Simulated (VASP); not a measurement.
The cell holds one CdI₂ (1T layered) monolayer, with vacuum along c. Ionisation potential and electron affinity count from the cell's own band edges, surface states included.

Here is the system:

```
CdI2
1.0
    4.23165     0.00000     0.00000
   -2.11582     3.66471     0.00000
    0.00000     0.00000    19.56845
I Cd
2 1
Direct
  0.66667   0.33333   0.41078
  0.33333   0.66667   0.58922
  0.00000   0.00000   0.50000
```

The numbers are results of PBE GGA with D3 dispersion (Becke-Johnson damping), VASP's PBE PAW potentials (set 64) (plane waves; VASP), not measurements. Numerical set-up: 400 eV cut-off, 12×12×1 Γ-centred mesh, Gaussian smearing of 0.050 eV, potentials I Cd.

**Question.** Predict its energy to cut it from the bulk, per area, ionisation potential, electron affinity.

**Answer.** 
| Item | Result |
|---|---|
| energy to cut it from the bulk, per area | 13.8 meV/Å² |
| ionisation potential | 6.25 eV |
| electron affinity | 3.84 eV |

The cell is a sheet with vacuum, built from CdI2 (1T layered).
